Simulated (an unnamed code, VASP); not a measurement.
This is a calculation of CsRe for the unnamed code.

File input.yaml:

```yaml
crystal:
  lattice:
    - [0.0, 3.42230239, 3.42230239]
    - [3.42230239, 0.0, 3.42230239]
    - [3.42230239, 3.42230239, 0.0]
  atoms:
    - { symbol: Cs, position: [0.25, 0.25, 0.25] }
    - { symbol: Re, position: [0.5, 0.5, 0.5] }
hamiltonian:
  xc: pbe
  pseudopotentials: { kind: paw }
kpoints:
  mp_grid: { grid: [7, 7, 7] }
scf:
  occupations: { method: fermi_dirac, width: 0.05 }
output:
  forces: true
  stress: true
  eigenvalues: true
```

Potentials or basis: unnamed-code PAW.

The run is started by

```console
$ dft run input.yaml --threads 2 --pin off --max-ram 5632MiB --backend cpu --events-out ev --progress --plain --runs-dir out
```

Q: Set up the same calculation for VASP 6.6.1. Potentials there: VASP PAW PBE potentials, release 64 (Cs_sv, Re).

A: As run (the cutoff follows the program's own potentials):

The input INCAR:

```
SYSTEM = CsRe
PREC = Accurate
ENCUT = 520
EDIFF = 1E-7
ISMEAR = -1
SIGMA = 0.05
LREAL = .False.
LASPH = .True.
NELM = 60
ALGO = Fast
ISIF = 2
LWAVE = .False.
LCHARG = .False.
GGA = PE
```

File KPOINTS:

```
Automatic mesh
0
Gamma
  7 7 7
  0 0 0
```

File POSCAR:

```
CsRe
1.0
    0.0000000000      3.4223023900      3.4223023900
    3.4223023900      0.0000000000      3.4223023900
    3.4223023900      3.4223023900      0.0000000000
Cs Re
1 1
Direct
    0.2500000000      0.2500000000      0.2500000000
    0.5000000000      0.5000000000      0.5000000000
```

Potentials or basis: VASP PAW PBE potentials, release 64 (Cs_sv, Re).

Launch:

```sh
$ cat potpaw_PBE.64/Cs_sv/POTCAR potpaw_PBE.64/Re/POTCAR > POTCAR
$ mpirun -np 1 vasp_std > vasp.out
```

Both were run:

|  | VASP | unnamed code | unnamed code less VASP |
| --- | --- | --- | --- |
| gap on the k mesh at the Fermi level (eV) | none | none | - |
| pressure (GPa) | -0.8 | -1.5 | -0.71 |

A gap of «none» marks a metal or a gap that the smearing closes. The two sets of potentials don't hold the same shells in valence.

The runs have no spin-orbit coupling, so splittings on Cs, Re are missing.

How long it took:

|  | unnamed code | VASP |
| --- | --- | --- |
| wall time | 1.4 s | not given |
| run on | 2 threads | 1 core |
| processor | Arm Neoverse V2 | Intel Xeon Platinum 8375C (Ice Lake) |
| launch command | `dft run input.yaml --threads 2 --pin off --max-ram 5632MiB --backend cpu --events-out ev --progress --plain --runs-dir out` | `mpirun -np 1 vasp_std > vasp.out` |

Each time is that of a single run on a host shared with other jobs, which can slow it. A time includes anything else that the run computed. The unnamed code was a development build.
